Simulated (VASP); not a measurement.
OSZICAR of a VASP run on MgF₂ (rutile):

**OSZICAR**
```
       N       E                     dE             d eps       ncg     rms          rms(c)
DAV:   1     0.204270599074E+03    0.20427E+03   -0.18171E+04  1000   0.149E+03
DAV:   2    -0.143670207701E+02   -0.21864E+03   -0.21283E+03  1292   0.334E+02
DAV:   3    -0.235579210419E+02   -0.91909E+01   -0.91608E+01  1120   0.712E+01
DAV:   4    -0.236185295875E+02   -0.60609E-01   -0.60585E-01  1096   0.666E+00
DAV:   5    -0.236188955182E+02   -0.36593E-03   -0.36591E-03  1096   0.524E-01    0.952E+00
DAV:   6    -0.212530591939E+02    0.23658E+01   -0.10098E+01  1100   0.242E+01    0.301E+00
DAV:   7    -0.212843334189E+02   -0.31274E-01   -0.92639E-02  1060   0.245E+00    0.187E+00
DAV:   8    -0.213327271824E+02   -0.48394E-01   -0.64281E-02  1032   0.289E+00    0.180E-01
DAV:   9    -0.213343816192E+02   -0.16544E-02   -0.48083E-03  1124   0.524E-01    0.771E-02
DAV:  10    -0.213346338853E+02   -0.25227E-03   -0.35120E-04  1028   0.161E-01    0.183E-02
DAV:  11    -0.213346406810E+02   -0.67957E-05   -0.90302E-05  1108   0.762E-02    0.162E-02
DAV:  12    -0.213346390420E+02    0.16390E-05   -0.36200E-05  1076   0.476E-02    0.290E-03
DAV:  13    -0.213346389573E+02    0.84755E-07   -0.98411E-07  1068   0.831E-03
   1 F= -.21334639E+02 E0= -.21334639E+02  d E =-.213346E+02
       N       E                     dE             d eps       ncg     rms          rms(c)
DAV:   1    -0.213346652759E+02   -0.26234E-04   -0.26903E-02   960   0.152E+00    0.364E-02
DAV:   2    -0.213347054829E+02   -0.40207E-04   -0.54198E-04  1096   0.199E-01    0.197E-02
DAV:   3    -0.213346987221E+02    0.67608E-05   -0.50781E-06  1096   0.279E-02    0.909E-03
DAV:   4    -0.213346971592E+02    0.15629E-05   -0.43898E-06  1088   0.235E-02    0.147E-03
DAV:   5    -0.213346972281E+02   -0.68910E-07   -0.73417E-07  1020   0.686E-03
   2 F= -.21334697E+02 E0= -.21334697E+02  d E =-.582708E-04
```

**Question.** Which electronic solver shows in the log?

**Answer.** It is blocked Davidson (ALGO = Normal, or the opening steps of other solvers). The INCAR had ALGO = Normal.

**Question.** Can the final energy be trusted as converged?

**Answer.** The run converged. It stopped with EDIFF = 1E-7, NELM = 100, NSW = 30 and EDIFFG = -0.01 after 2 ionic steps (vdW-DF-cx, plane waves, VASP's PBE PAW potentials (set 64)).

The compound is MgF2 in the rutile structure. This run relaxes the atoms and the cell's shape at fixed volume. Symmetry was kept, so distortions that lower it aren't found.
